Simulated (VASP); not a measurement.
# BaNi2P2 with PBEsol + U: from relaxation to properties, part 6 of 13

Aim: relax BaNi2P2, then compute properties on the relaxed cell. Left out of this account: 1 further run (bands with PBEsol + U: it shows nothing beyond the runs told). The start is a computed cell from the Materials Project.

VASP 6.6.1, plane waves and PAW; the level of theory is named at each step.

Still holding for the runs below: The k-mesh is coarse for a metal. A U on the itinerant d states of such a compound is hard to justify; it moves the bands at the Fermi level.

So far. Step 6 (Magnetic order: antiferromagnetic, q = (1/2, 0, 0)): The energy lies -0.0 meV an atom from the first pattern, a difference of sampling, since both runs hold the same state. The moments fall under 0.1 μB, and the mesh shows no gap. Step 7 (The orders side by side): All patterns lost their moments. Runs that ended non-magnetic differ by up to 0.9 meV an atom among themselves, which is the error from the unlike meshes of the cells. The session goes on with moments started at or near zero.

## (8) Relaxing cell and atoms (PBEsol + U)

This step: PBEsol, DFT+U (Ni d 3 eV), zero-moment start; plane waves and PAW (Ba_sv, Ni, P) (VASP 6.6.1).

System of this step: BaNi2P2. The structure is tetragonal, space group I4/mmm (No. 139). Conventional cell: a = 3.909 Å, b = 3.909 Å, c = 12.082 Å, α = 90.00°, β = 90.00°, γ = 90.00°. Ba has 10 P at 3.38 to 4.10 Å and 8 Ni at 3.60 Å and 4 Ba at 3.91 Å nearest. Nearest to Ni lie 4 P at 2.23 Å and 4 Ni at 2.76 Å and 4 Ba at 3.60 Å. Nearest to P lie 4 Ni at 2.23 Å and 5 Ba at 3.38 to 4.10 Å and 9 P at 3.51 to 3.91 Å. Farther neighbours are not listed.

The start need not lie at this functional's minimum. ISIF = 3 frees volume, shape and positions, and EDIFFG sets the threshold on forces and stress at which the search stops.

The input, INCAR:

```
SYSTEM = BaNi2P2
PREC = Accurate
ENCUT = 400
EDIFF = 1E-06
NELM = 100
ISMEAR = 0
SIGMA = 0.05
LREAL = .FALSE.
ALGO = Normal
GGA = PS
NBANDS = 28
ISPIN = 2
MAGMOM = -0 -0 -0 -0 -0
LDAU = .TRUE.
LDAUTYPE = 2
LDAUL = -1 2 -1
LDAUU = 0 3 0
LDAUJ = 0 0 0
LDAUPRINT = 1
LASPH = .TRUE.
LMAXMIX = 4
LORBIT = 11
LWAVE = .FALSE.
LCHARG = .FALSE.
KPAR = 8
IBRION = 2
NSW = 60
ISIF = 3
EDIFFG = -0.01
```

The input, POSCAR:

```
BaNi2P2
1.0
   -3.9094938842      0.0000000000      0.0000000000
    0.0000000000      3.9094938842      0.0000000000
    1.9547469421     -1.9547469421     -6.0411301560
Ba Ni P
1 2 2
Direct
    0.0000000000      0.0000000000      0.0000000000
    0.7500000000      0.2500000000      0.5000000000
    0.2500000000      0.7500000000      0.5000000000
    0.3392298700      0.3392298700      0.6784597400
    0.6607701300      0.6607701300      0.3215402600
```

The input, KPOINTS:

```
Automatic mesh
0
Gamma
6 6 6
0 0 0
```

The projector-augmented-wave data sets are Ba_sv, Ni and P (PBE family, release 64).

The run is started by

```bash
$ mpirun -np 8 vasp_std
```

The log of the run:

```text
[... set-up lines as in an earlier step ...]
 entering main loop
       N       E                     dE             d eps       ncg     rms          rms(c)
DAV:   1     0.259594512323E+03    0.25959E+03   -0.15134E+04  3360   0.122E+03
DAV:   2    -0.531950020544E+01   -0.26491E+03   -0.25420E+03  3444   0.294E+02
DAV:   3    -0.281257701649E+02   -0.22806E+02   -0.22316E+02  4040   0.103E+02
DAV:   4    -0.289509799739E+02   -0.82521E+00   -0.82020E+00  4676   0.179E+01
DAV:   5    -0.289728702362E+02   -0.21890E-01   -0.21876E-01  4448   0.275E+00    0.197E+01
DAV:   6    -0.348571850040E+02   -0.58843E+01   -0.76612E+01  4008   0.125E+02    0.268E+01
DAV:   7    -0.264946241673E+02    0.83626E+01   -0.21036E+01  4196   0.786E+01    0.597E+00
DAV:   8    -0.264317545732E+02    0.62870E-01   -0.44143E+00  5168   0.224E+01    0.395E+00
DAV:   9    -0.263710410346E+02    0.60714E-01   -0.61376E-01  5004   0.930E+00    0.924E-01
DAV:  10    -0.263715574482E+02   -0.51641E-03   -0.25967E-02  3976   0.913E-01    0.533E-01
DAV:  11    -0.263715120999E+02    0.45348E-04   -0.20722E-03  4660   0.305E-01    0.242E-01
DAV:  12    -0.263716802171E+02   -0.16812E-03   -0.64739E-04  4552   0.183E-01    0.631E-02
DAV:  13    -0.263716816880E+02   -0.14709E-05   -0.77705E-05  4124   0.815E-02    0.446E-02
DAV:  14    -0.263716779837E+02    0.37043E-05   -0.16891E-05  5208   0.389E-02    0.196E-02
DAV:  15    -0.263716773340E+02    0.64973E-06   -0.53080E-06  3676   0.131E-02
   1 F= -.26371677E+02 E0= -.26368903E+02  d E =-.263717E+02  mag=    -0.0000
 curvature:   0.00 expect dE= 0.000E+00 dE for cont linesearch  0.000E+00
 trial: gam= 0.00000 g(F)=  0.178E-01 g(S)=  0.223E+00 ort = 0.000E+00 (trialstep = 0.100E+01)
 search vector abs. value=  0.241E+00
 bond charge predicted
       N       E                     dE             d eps       ncg     rms          rms(c)
DAV:   1    -0.307160673550E+02   -0.43444E+01   -0.49759E+01  3688   0.852E+01    0.210E+01
DAV:   2    -0.388869628908E+02   -0.81709E+01   -0.12053E+02  4128   0.160E+02    0.305E+01
DAV:   3    -0.266335966876E+02    0.12253E+02   -0.31077E+01  4124   0.102E+02    0.553E+00
DAV:   4    -0.264420987871E+02    0.19150E+00   -0.61796E+00  5164   0.232E+01    0.264E+00
DAV:   5    -0.263968105340E+02    0.45288E-01   -0.58007E-01  4988   0.737E+00    0.176E+00
DAV:   6    -0.263971121792E+02   -0.30165E-03   -0.31998E-02  4432   0.105E+00    0.110E+00
DAV:   7    -0.263952982837E+02    0.18139E-02   -0.13175E-02  4792   0.586E-01    0.430E-01
DAV:   8    -0.263948076453E+02    0.49064E-03   -0.27991E-03  4928   0.580E-01    0.220E-01
DAV:   9    -0.263947602443E+02    0.47401E-04   -0.72370E-04  5212   0.235E-01    0.856E-02
DAV:  10    -0.263947507871E+02    0.94571E-05   -0.52685E-05  4660   0.731E-02    0.355E-02
DAV:  11    -0.263947475551E+02    0.32320E-05   -0.12268E-05  5016   0.366E-02    0.180E-02
DAV:  12    -0.263947461887E+02    0.13664E-05   -0.36895E-06  3452   0.227E-02    0.843E-03
DAV:  13    -0.263947456165E+02    0.57221E-06   -0.17459E-06  2528   0.908E-03
   2 F= -.26394746E+02 E0= -.26392721E+02  d E =-.230683E-01  mag=    -0.0000
[... from here on, the cycles between the ionic steps are left out ...]
   3 F= -.26441264E+02 E0= -.26438886E+02  d E =-.695870E-01  mag=    -0.0000
   4 F= -.26445201E+02 E0= -.26443012E+02  d E =-.393669E-02  mag=    -0.0000
   5 F= -.26448409E+02 E0= -.26445963E+02  d E =-.714435E-02  mag=     0.0000
   6 F= -.26448411E+02 E0= -.26445947E+02  d E =-.714704E-02  mag=     0.0000
   7 F= -.26448851E+02 E0= -.26446222E+02  d E =-.439214E-03  mag=     0.0000
   8 F= -.26449086E+02 E0= -.26446351E+02  d E =-.674268E-03  mag=     0.0000
   9 F= -.26449373E+02 E0= -.26446616E+02  d E =-.286886E-03  mag=     0.0000
  10 F= -.26449522E+02 E0= -.26446755E+02  d E =-.435956E-03  mag=     0.0000
  11 F= -.26449504E+02 E0= -.26446737E+02  d E =-.418188E-03  mag=    -0.0000
  12 F= -.26449566E+02 E0= -.26446797E+02  d E =-.480737E-03  mag=     0.0000
  13 F= -.26449623E+02 E0= -.26446852E+02  d E =-.563178E-04  mag=    -0.0000
  14 F= -.26449653E+02 E0= -.26446888E+02  d E =-.863091E-04  mag=    -0.0000
  15 F= -.26449653E+02 E0= -.26446887E+02  d E =-.866412E-04  mag=    -0.0000
  16 F= -.26449653E+02 E0= -.26446888E+02  d E =-.867907E-04  mag=    -0.0000
  17 F= -.26449672E+02 E0= -.26446902E+02  d E =-.190466E-04  mag=    -0.0000
  18 F= -.26449672E+02 E0= -.26446902E+02  d E =-.192747E-04  mag=     0.0000
 curvature:  -0.37 expect dE=-0.981E-04 dE for cont linesearch -0.877E-05
 ZBRENT: interpolating
 opt :   0.6497  next Energy=   -26.449672 (dE=-0.190E-04)
 bond charge predicted
       N       E                     dE             d eps       ncg     rms          rms(c)
DAV:   1    -0.264496721304E+02    0.18945E-06   -0.82794E-07  1704   0.118E-02    0.124E-03
DAV:   2    -0.264496721737E+02   -0.43268E-07   -0.42829E-07  1708   0.705E-03
  19 F= -.26449672E+02 E0= -.26446901E+02  d E =-.189882E-04  mag=     0.0000
 curvature:  -0.00 expect dE=-0.120E-08 dE for cont linesearch -0.405E-09
 trial: gam=-0.12421 g(F)=  0.148E-05 g(S)=  0.996E-05 ort = 0.181E-04 (trialstep = 0.640E+00)
 search vector abs. value=  0.825E-05
 reached required accuracy - stopping structural energy minimisation
```

Run time: 4.1 min. Hardware: 8 MPI ranks of AMD EPYC 7R43, shared host; peak memory 2.3 GiB.

From OUTCAR (step 8):

```text
   NELECT =      40.0000    total number of electrons

atom =   2  type =  2  l = 2

 onsite density matrix

spin component  1

  0.9126  0.0000 -0.0000  0.0000  0.0000
  0.0000  0.8606  0.0000 -0.0000 -0.0000
 -0.0000  0.0000  0.8826  0.0000  0.0000
  0.0000 -0.0000  0.0000  0.8606  0.0000
  0.0000 -0.0000  0.0000  0.0000  0.8142

spin component  2

 occupancies and eigenvectors

  o =  0.8142  v =  0.0000  0.0000  0.0000  0.0000  0.0000  0.0000  0.0000  0.0000 -0.0000 -1.0000      0.0000  0.0000  0.0000  0.0000  0.0000  0.0000  0.0000  0.0000  0.0000  0.0000
  o =  0.8142  v =  0.0000 -0.0000 -0.0000 -0.0000 -1.0000  0.0000  0.0000  0.0000  0.0000  0.0000      0.0000  0.0000  0.0000  0.0000  0.0000  0.0000  0.0000  0.0000  0.0000  0.0000
  o =  0.8606  v =  0.0000  0.9334 -0.0000  0.3589 -0.0000  0.0000  0.0000  0.0000  0.0000  0.0000      0.0000  0.0000  0.0000  0.0000  0.0000  0.0000  0.0000  0.0000  0.0000  0.0000
  o =  0.8606  v =  0.0000  0.3589 -0.0000 -0.9334  0.0000  0.0000  0.0000  0.0000  0.0000  0.0000      0.0000  0.0000  0.0000  0.0000  0.0000  0.0000  0.0000  0.0000  0.0000  0.0000
  o =  0.8606  v =  0.0000  0.0000  0.0000  0.0000  0.0000  0.0000 -0.5181 -0.0000 -0.8553  0.0000      0.0000  0.0000  0.0000  0.0000  0.0000  0.0000  0.0000  0.0000  0.0000  0.0000
  o =  0.8606  v =  0.0000  0.0000  0.0000  0.0000  0.0000  0.0000 -0.8553 -0.0000  0.5181 -0.0000      0.0000  0.0000  0.0000  0.0000  0.0000  0.0000  0.0000  0.0000  0.0000  0.0000
  o =  0.8826  v =  0.0000  0.0000  1.0000 -0.0000 -0.0000  0.0000  0.0000  0.0000  0.0000  0.0000      0.0000  0.0000  0.0000  0.0000  0.0000  0.0000  0.0000  0.0000  0.0000  0.0000
  o =  0.8826  v =  0.0000  0.0000  0.0000  0.0000  0.0000  0.0000 -0.0000  1.0000 -0.0000  0.0000      0.0000  0.0000  0.0000  0.0000  0.0000  0.0000  0.0000  0.0000  0.0000  0.0000
  o =  0.9126  v =  1.0000  0.0000  0.0000  0.0000  0.0000  0.0000  0.0000  0.0000  0.0000  0.0000      0.0000  0.0000  0.0000  0.0000  0.0000  0.0000  0.0000  0.0000  0.0000  0.0000
  o =  0.9126  v =  0.0000  0.0000  0.0000  0.0000  0.0000  1.0000  0.0000  0.0000  0.0000  0.0000      0.0000  0.0000  0.0000  0.0000  0.0000  0.0000  0.0000  0.0000  0.0000  0.0000

atom =   3  type =  2  l = 2

 onsite density matrix

spin component  1

spin component  2

 occupancies and eigenvectors

  o =  0.8142  v =  0.0000  0.0000  0.0000  0.0000  0.0000  0.0000 -0.0000  0.0000 -0.0000 -1.0000      0.0000  0.0000  0.0000  0.0000  0.0000  0.0000  0.0000  0.0000  0.0000  0.0000
  o =  0.8142  v =  0.0000 -0.0000  0.0000 -0.0000 -1.0000  0.0000  0.0000  0.0000  0.0000  0.0000      0.0000  0.0000  0.0000  0.0000  0.0000  0.0000  0.0000  0.0000  0.0000  0.0000
  o =  0.8606  v =  0.0000 -0.7676 -0.0000 -0.6409  0.0000  0.0000  0.0000  0.0000  0.0000  0.0000      0.0000  0.0000  0.0000  0.0000  0.0000  0.0000  0.0000  0.0000  0.0000  0.0000
  o =  0.8606  v =  0.0000 -0.6409 -0.0000  0.7676 -0.0000  0.0000  0.0000  0.0000  0.0000  0.0000      0.0000  0.0000  0.0000  0.0000  0.0000  0.0000  0.0000  0.0000  0.0000  0.0000
  o =  0.8606  v =  0.0000  0.0000  0.0000  0.0000  0.0000  0.0000 -0.7079 -0.0000 -0.7063  0.0000      0.0000  0.0000  0.0000  0.0000  0.0000  0.0000  0.0000  0.0000  0.0000  0.0000
  o =  0.8606  v =  0.0000  0.0000  0.0000  0.0000  0.0000  0.0000  0.7063  0.0000 -0.7079  0.0000      0.0000  0.0000  0.0000  0.0000  0.0000  0.0000  0.0000  0.0000  0.0000  0.0000
  o =  0.8826  v =  0.0000 -0.0000  1.0000  0.0000  0.0000  0.0000  0.0000  0.0000  0.0000  0.0000      0.0000  0.0000  0.0000  0.0000  0.0000  0.0000  0.0000  0.0000  0.0000  0.0000
  o =  0.8826  v =  0.0000  0.0000  0.0000  0.0000  0.0000  0.0000 -0.0000  1.0000  0.0000 -0.0000      0.0000  0.0000  0.0000  0.0000  0.0000  0.0000  0.0000  0.0000  0.0000  0.0000
  o =  0.9126  v =  1.0000  0.0000  0.0000  0.0000  0.0000  0.0000  0.0000  0.0000  0.0000  0.0000      0.0000  0.0000  0.0000  0.0000  0.0000  0.0000  0.0000  0.0000  0.0000  0.0000
  o =  0.9126  v =  0.0000  0.0000  0.0000  0.0000  0.0000  1.0000  0.0000  0.0000  0.0000  0.0000      0.0000  0.0000  0.0000  0.0000  0.0000  0.0000  0.0000  0.0000  0.0000  0.0000

 E-fermi :   6.5226

 spin component 1
 k-point     1 :       0.0000    0.0000    0.0000
  band No.  band energies     occupation
    ...
     15       4.4687      1.00000
     16       4.7664      1.00000
     17       4.9877      1.00000
     18       4.9877      1.00000
     19       5.0136      1.00000
     20       6.9441      0.00000
     21       8.5462      0.00000
     22       8.5462      0.00000
     23       9.4239      0.00000
     24       9.7362      0.00000
    ...

 k-point     2 :       0.1667    0.0000    0.0000
  band No.  band energies     occupation
    ...
     15       4.3284      1.00000
     16       4.5533      1.00000
     17       4.6152      1.00000
     18       4.8822      1.00000
     19       5.6019      1.00000
     20       6.7705      0.00000
     21       8.1747      0.00000
     22       8.4705      0.00000
     23       8.9251      0.00000
     24      10.1976      0.00000
    ...

  Total        0.0115734      0.0115734     -0.0276412      0.0000000      0.0000000     -0.0000000
  in kB        0.2098114      0.2098114     -0.5011016      0.0000000      0.0000000     -0.0000000
  external PRESSURE =      -0.0271596 kB  Pullay stress =       0.0000000 kB

 POSITION                                       TOTAL-FORCE (eV/Angst)
 -----------------------------------------------------------------------------------
      0.00000     -0.00000     -0.00000         0.000000      0.000000      0.000000
     -1.94872      0.00000     -2.90907        -0.000000      0.000000      0.000000
      0.00000      1.94872     -2.90907         0.000000     -0.000000      0.000000
      0.00000     -0.00000     -3.92439         0.000000      0.000000     -0.003917
     -1.94872      1.94872     -1.89375         0.000000      0.000000      0.003917
 -----------------------------------------------------------------------------------
    total drift:                               -0.000000      0.000000     -0.000000

  FREE ENERGIE OF THE ION-ELECTRON SYSTEM (eV)
  ---------------------------------------------------
  free  energy   TOTEN  =       -26.4496721737 eV

  energy  without entropy=      -26.4441307253  energy(sigma->0) =      -26.44690145

 reached required accuracy - stopping structural energy minimisation

 magnetization (x)
# of ion       s       p       d       tot
------------------------------------------
    1       -0.000   0.000  -0.000  -0.000
    2       -0.000  -0.000  -0.000  -0.000
    3       -0.000  -0.000  -0.000  -0.000
    4        0.000   0.000   0.000   0.000
    5        0.000   0.000   0.000   0.000
--------------------------------------------------
tot         -0.000   0.000  -0.000   0.000

[... 7 parts as in an earlier step ...]

[... 11 further parts left out ...]
```

CONTCAR:

```
BaNi2P2
   1.00000000000000
    -3.8974368964314205   -0.0000000000000000   -0.0000000000000000
    -0.0000000000000000    3.8974368964314205    0.0000000000000000
     1.9487184482157103   -1.9487184482157103   -5.8181375934589328
  Ba              Ni              P
     1     2     2
Direct
     0.0000000000000000    0.0000000000000000    0.0000000000000000
     0.7500000000000000    0.2500000000000000    0.5000000000000000
     0.2500000000000000    0.7500000000000000    0.5000000000000000
     0.3372548125164488    0.3372548125164488    0.6745096250329048
     0.6627451874835512    0.6627451874835512    0.3254903749670952
```

This run allows spin, but its moments start at zero, where symmetry between the spins tends to hold them, although Ni can carry a moment. The run keeps the 16 symmetry operations of its start, so it cannot find a distortion of lower symmetry.

Step by step:

```
step  energy less that of the first step (eV)  largest force (eV/Å)  pressure (GPa)  volume (Å³)
   1                                   0.0000                0.4299           -4.80        92.33
   2                                  -0.0231                0.4917            4.61        85.14
   3                                  -0.0696                0.0481            0.01        88.25
   4                                  -0.0735                0.0115           -0.09        88.13
   5                                  -0.0767                0.0578            0.10        87.88
   6                                  -0.0767                0.0603            0.12        87.87
   7                                  -0.0772                0.0565           -0.09        88.08
   8                                  -0.0774                0.0548           -0.24        88.30
   9                                  -0.0777                0.0330           -0.06        88.26
  10                                  -0.0778                0.0129            0.04        88.23
  11                                  -0.0778                0.0283            0.17        88.16
  12                                  -0.0779                0.0048            0.12        88.20
  13                                  -0.0779                0.0089            0.08        88.26
  14                                  -0.0780                0.0166            0.02        88.34
  15                                  -0.0780                0.0158            0.06        88.33
  16                                  -0.0780                0.0164            0.05        88.34
  17                                  -0.0780                0.0035           -0.04        88.38
  18                                  -0.0780                0.0035           -0.17        88.38
  19                                  -0.0780                0.0039            0.00        88.38
```

```csv
"conventional cell, symmetrised",before,after,change
a (Å),3.909,3.897,-0.3 %
b (Å),3.909,3.897,-0.3 %
c (Å),12.082,11.636,-3.7 %
volume (Å³/atom),18.47,17.68,-4.3 %
```

The atoms that moved most (Å, as changes of fractional coordinates times the final cell):

| atom | dx | dy | dz | length |
| --- | --- | --- | --- | --- |
| P4 | 0.000 | 0.000 | 0.023 | 0.023 |
| P5 | 0.000 | 0.000 | -0.023 | 0.023 |

The relaxed structure:

```xyz
5
Lattice="-3.8974 0.0000 0.0000 0.0000 3.8974 0.0000 1.9487 -1.9487 -5.8181" Properties=species:S:1:pos:R:3 pbc="T T T"
Ba    0.0000    0.0000    0.0000
Ni   -1.9487    0.0000   -2.9091
Ni    0.0000    1.9487   -2.9091
P     0.0000    0.0000   -3.9244
P    -1.9487    1.9487   -1.8937
```

Numbers from this step:

```yaml
electrons: 40
bands: 28
irreducible_k_points: 30
symmetry_operations: 16
free_energy_toten: -26.45 eV
energy_at_zero_smearing: -26.45 eV
fermi_energy: 6.523 eV
pressure: -0.002716 GPa
scf_cycles_over_all_ionic_steps: 127
```

It ends with a largest force of 0.004 eV/Å and a pressure of 0.00 GPa.

[end of part 6 of 13]

[Lines on the potential files, build, host, timing and source positions are cut from VASP's logs without a mark.]

[Logs are printed without paths, hosts, clocks, repeated set-up lines and the standing remarks that a program may print on its own settings, such as how far it seeks lower states.]

[Hosts, paths, dates, database ids (printed as entryN), source tags and the programs' standing remarks are cut or masked in the printed files.]

[A measured line is paired with the nearest computed mode of its activity, which favours agreement.]

[In band tables of VASP the shares of atoms and orbitals are scaled to a sum of 1 inside the atoms' spheres.]
